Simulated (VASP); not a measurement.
These are PBEsol GGA, VASP's PBE PAW potentials (set 64) (plane waves; VASP) values and carry that method's errors.

VASP ran on this input.

INCAR:
```
SYSTEM = InN
PREC = Accurate
ENCUT = 600
EDIFF = 1E-7
NELM = 100
ALGO = Normal
LREAL = .FALSE.
LASPH = .TRUE.
ISMEAR = 1
SIGMA = 0.1
GGA = PS
LMAXMIX = 4
LWAVE = .FALSE.
LCHARG = .FALSE.
ISIF = 3
IBRION = 2
NSW = 40
EDIFFG = -0.01
PSTRESS = 150
```

### KPOINTS
```
Automatic mesh
0
Gamma
10 10 6
0 0 0
```

**POSCAR**
```
InN
1
    1.7175257941    -2.9748420110     0.0000000000
    1.7175257941     2.9748420110     0.0000000000
   -0.0000000000     0.0000000000     5.5416849928
In N
2 2
Direct
  0.6666670000   0.3333330000   0.4999353455
  0.3333330000   0.6666670000   0.9999353455
  0.6666670000   0.3333330000   0.8790646545
  0.3333330000   0.6666670000   0.3790646545
```

POTCAR, in this order: In_d N (PBE.64 set). Program: vasp_std.

Task: Estimate the energy per atom (σ→0), without the PV term.

Result: 
```yaml
energy per atom (σ→0): -5732 meV/atom
```

OSZICAR:
```
...
DAV:  10    -0.229261733267E+02    0.78223E-03   -0.39002E-03  4018   0.935E-01    0.236E-01
DAV:  11    -0.229264182762E+02   -0.24495E-03   -0.42162E-03  4154   0.731E-01    0.125E-01
DAV:  12    -0.229262123361E+02    0.20594E-03   -0.10437E-03  3796   0.433E-01    0.448E-02
DAV:  13    -0.229262202921E+02   -0.79559E-05   -0.75868E-05  2836   0.675E-02    0.197E-02
DAV:  14    -0.229262212781E+02   -0.98598E-06   -0.26853E-06  3770   0.179E-02    0.145E-02
DAV:  15    -0.229262201651E+02    0.11129E-05   -0.32593E-06  3524   0.271E-02    0.253E-03
DAV:  16    -0.229262201342E+02    0.30906E-07   -0.65106E-07  3756   0.760E-03
   1 F= -.17624465E+02 E0= -.17624540E+02  d E =-.176245E+02
```

The compound is InN in the wurtzite structure. It was relaxed first under an external pressure of 15 GPa. F and E0 in the last line of OSZICAR include the PV term from PSTRESS; the energy per atom above doesn't.
